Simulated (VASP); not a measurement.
Calculation: PBEsol GGA, VASP's PBE PAW potentials (set 64) (plane waves; VASP).

Input for VASP

INCAR:
```
SYSTEM = Sn
PREC = Accurate
ENCUT = 500
EDIFF = 1E-6
NELM = 100
ALGO = Normal
LREAL = .FALSE.
LASPH = .TRUE.
ISMEAR = 0
SIGMA = 0.05
GGA = PS
LMAXMIX = 4
LWAVE = .FALSE.
LCHARG = .FALSE.
IBRION = 2
ISIF = 3
NSW = 30
EDIFFG = -0.01
LATTICE_CONSTRAINTS = .FALSE. .FALSE. .TRUE.
```

### KPOINTS
```
Automatic
0
gamma
5 5 4
0 0 0
```

POSCAR:
```
Sn
1
    4.8379513839     0.0000000000     0.0000000000
    0.0000000000     4.8379513839     0.0000000000
    0.0000000000     0.0000000000     6.1658248539
Sn
4
Direct
  0.0000000000   0.0000000000   0.0000000000
  0.5000000000   0.0000000000   0.2500000000
  0.5000000000   0.5000000000   0.5000000000
  0.0000000000   0.5000000000   0.7500000000
```

POTCAR, in this order: Sn_d (PBE.64 set). Program: vasp_std.

The run wrote:

File OUTCAR:
```
 ion  position               nearest neighbor table
   1  0.000  0.000  0.000-   2 2.87   4 2.87   4 2.87   2 2.87
   2  0.500  0.000  0.250-   1 2.87   3 2.87   3 2.87   1 2.87
   3  0.500  0.500  0.500-   2 2.87   4 2.87   2 2.87   4 2.87
   4  0.000  0.500  0.750-   1 2.87   3 2.87   1 2.87   3 2.87
  LATTYP: Found a simple tetragonal cell.
 ALAT       =     4.8379513839
 C/A-ratio  =     1.2744701971
 Subroutine PRICEL returns following result:
  LATTYP: Found a body centered tetragonal cell.
 ALAT       =     4.8379513839
 C/A-ratio  =     1.2744701971
 Subroutine GETGRP returns: Found 16 space group operations
The static configuration has the point symmetry D_2d.
 The point group associated with its full space group is D_4h.
The dynamic configuration has the point symmetry D_2d.
 Subroutine INISYM returns: Found 16 space group operations
 Subroutine IBZKPT returns following result:
 Found     18 irreducible k-points:

 Following reciprocal coordinates:
            Coordinates               Weight
  0.000000  0.000000  0.000000      1.000000
  0.200000  0.000000  0.000000      4.000000
  0.400000  0.000000  0.000000      4.000000
  0.200000  0.200000  0.000000      4.000000
  0.400000  0.200000  0.000000      8.000000
  0.400000  0.400000  0.000000      4.000000
  0.000000  0.000000  0.250000      2.000000
  0.200000  0.000000  0.250000      8.000000
  0.400000  0.000000  0.250000      8.000000
  0.200000  0.200000  0.250000      8.000000
  0.400000  0.200000  0.250000     16.000000
  0.400000  0.400000  0.250000      8.000000
  0.000000  0.000000  0.500000      1.000000
  0.200000  0.000000  0.500000      4.000000
  0.400000  0.000000  0.500000      4.000000
  0.200000  0.200000  0.500000      4.000000
  0.400000  0.200000  0.500000      8.000000
  0.400000  0.400000  0.500000      4.000000
...
```

**OSZICAR**
```
       N       E                     dE             d eps       ncg     rms          rms(c)
DAV:   1     0.536004337309E+03    0.53600E+03   -0.28342E+04  1196   0.236E+03
DAV:   2     0.528526646202E+02   -0.48315E+03   -0.47906E+03  1196   0.581E+02
DAV:   3    -0.141087645449E+02   -0.66961E+02   -0.66373E+02  1416   0.200E+02
DAV:   4    -0.169005724699E+02   -0.27918E+01   -0.27846E+01  1303   0.469E+01
DAV:   5    -0.169954312209E+02   -0.94859E-01   -0.94854E-01  1827   0.833E+00    0.420E+00
DAV:   6    -0.168713968507E+02    0.12403E+00   -0.85174E-02  1530   0.339E+00    0.242E+00
DAV:   7    -0.168100270534E+02    0.61370E-01   -0.12100E-01  1274   0.317E+00    0.233E-01
DAV:   8    -0.168120513170E+02   -0.20243E-02   -0.17291E-02  1364   0.149E+00    0.901E-02
DAV:   9    -0.168125759794E+02   -0.52466E-03   -0.84846E-04  1708   0.194E-01    0.349E-02
DAV:  10    -0.168125940416E+02   -0.18062E-04   -0.67158E-05  1622   0.518E-02    0.656E-03
DAV:  11    -0.168125978257E+02   -0.37842E-05   -0.58211E-06  1081   0.180E-02    0.253E-03
DAV:  12    -0.168125983461E+02   -0.52039E-06   -0.11671E-06   912   0.620E-03
   1 F= -.16812598E+02 E0= -.16812597E+02  d E =-.168126E+02
       N       E                     dE             d eps       ncg     rms          rms(c)
DAV:   1    -0.168128109558E+02   -0.21313E-03   -0.52129E-03  1375   0.823E-01    0.785E-02
DAV:   2    -0.168126681388E+02    0.14282E-03   -0.41362E-04  1373   0.300E-01    0.392E-02
DAV:   3    -0.168126193624E+02    0.48776E-04   -0.12946E-04  1562   0.151E-01    0.844E-03
DAV:   4    -0.168126152118E+02    0.41506E-05   -0.18441E-05  1372   0.425E-02    0.205E-03
DAV:   5    -0.168126149374E+02    0.27439E-06   -0.86846E-07   665   0.991E-03
   2 F= -.16812615E+02 E0= -.16812613E+02  d E =-.165913E-04
```

**OUTCAR**
```
------------------------ aborting loop because EDIFF is reached ----------------------------------------
  FORCE on cell =-STRESS in cart. coord.  units (eV):
  Direction    XX          YY          ZZ          XY          YZ          ZX
  --------------------------------------------------------------------------------------
  Total       -1.7951586     -1.7951586      0.0197053      0.0000000      0.0000000     -0.0000000
  in kB      -19.9196209    -19.9196209      0.2186564      0.0000000      0.0000000     -0.0000000
  external PRESSURE =     -13.2068618 kB  Pullay stress =       0.0000000 kB
  volume of cell :      144.39
      direct lattice vectors                 reciprocal lattice vectors
     4.837951384  0.000000000  0.000000000     0.206699059  0.000000000  0.000000000
     0.000000000  4.837951384  0.000000000     0.000000000  0.206699059  0.000000000
     0.000000000  0.000000000  6.168922921     0.000000000  0.000000000  0.162102852
 POSITION                                       TOTAL-FORCE (eV/Angst)
 -----------------------------------------------------------------------------------
      0.00000      0.00000      6.16892         0.000000     -0.000000      0.000000
      2.41898      4.83795      1.54223        -0.000000     -0.000000     -0.000000
      2.41898      2.41898      3.08446         0.000000     -0.000000     -0.000000
      4.83795      2.41898      4.62669        -0.000000      0.000000      0.000000
 -----------------------------------------------------------------------------------
    total drift:                                0.000000      0.000000      0.000000
  FREE ENERGIE OF THE ION-ELECTRON SYSTEM (eV)
  ---------------------------------------------------
  free  energy   TOTEN  =       -16.8126149374 eV

  energy  without entropy=      -16.8126120608  energy(sigma->0) =      -16.81261350

 reached required accuracy - stopping structural energy minimisation
```
(Selected blocks of OUTCAR.)

File CONTCAR:
```
Sn
   1.00000000000000
     4.8379513839000001    0.0000000000000000    0.0000000000000000
     0.0000000000000000    4.8379513839000001    0.0000000000000000
     0.0000000000000000    0.0000000000000000    6.1689229209862679
  Sn
     4
Direct
     0.0000000000000000    0.0000000000000000    1.0000000000000000
     0.5000000000000000    1.0000000000000000    0.2500000000000000
     0.5000000000000000    0.5000000000000000    0.5000000000000000
     1.0000000000000000    0.5000000000000000    0.7500000000000000
```

The compound is Sn in the diamond structure, grey tin, stable below 13 °C. This cell is a film stretched equally along both in-plane axes, which were held at 4.838 Å while only c relaxed. The in-plane stress that remains is the film's tension. The 5×5×4 mesh is coarse for grey tin, which has no gap when unstrained, so the relaxed c and the stress are rough and need a denser mesh. Symmetry was kept, so distortions that lower it aren't found.
